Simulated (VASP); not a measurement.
Data:

```xyz
1
Lattice="0.0000 2.2470 2.2470 2.2470 0.0000 2.2470 2.2470 2.2470 0.0000" Properties=species:S:1:pos:R:3 pbc="T T T"
Sr     0.0000     0.0000     0.0000
```

Level of theory: LDA (Ceperley-Alder, Perdew-Zunger), VASP's LDA PAW potentials (set 64) (plane waves; VASP 6.6.1). Settings: 500 eV cut-off, 14×14×14 Γ-centred mesh, first-order Methfessel-Paxton smearing of 0.10 eV, potentials Sr_sv.

Q: The ions, cell shape and volume at an external pressure of 30.0 GPa are relaxed. What does this cell relax into?

A: 
```xyz
1
Lattice="0.0000 2.2449 2.2449 2.2449 0.0000 2.2449 2.2449 2.2449 0.0000" Properties=species:S:1:pos:R:3 pbc="T T T"
Sr     0.0000     0.0000     0.0000
```
Space group Fm-3m (225), at a tolerance of 0.03 Å.

Q: How do energy and volume change from the first to the last step?

A: The energy (σ→0) changes by +11.6 meV/atom and the volume by -0.3 %, in 3 ionic steps.

| step | E(σ→0) (eV) | max force (eV/Å) | pressure (GPa) | volume (Å³) |
|---|---|---|---|---|
| 1 | -0.3967 | 0.000 | 29.76 | 22.69 |
| 2 | -0.3759 | 0.000 | 30.19 | 22.58 |
| 3 | -0.3850 | 0.000 | 29.99 | 22.63 |

The crystal is elemental Sr in the fcc structure, its phase at ambient conditions. At 30 GPa this cell is hypothetical, since real strontium has by then left fcc for other structures. This run relaxes it under an external pressure of 30 GPa. Symmetry was kept, so distortions that lower it aren't found.
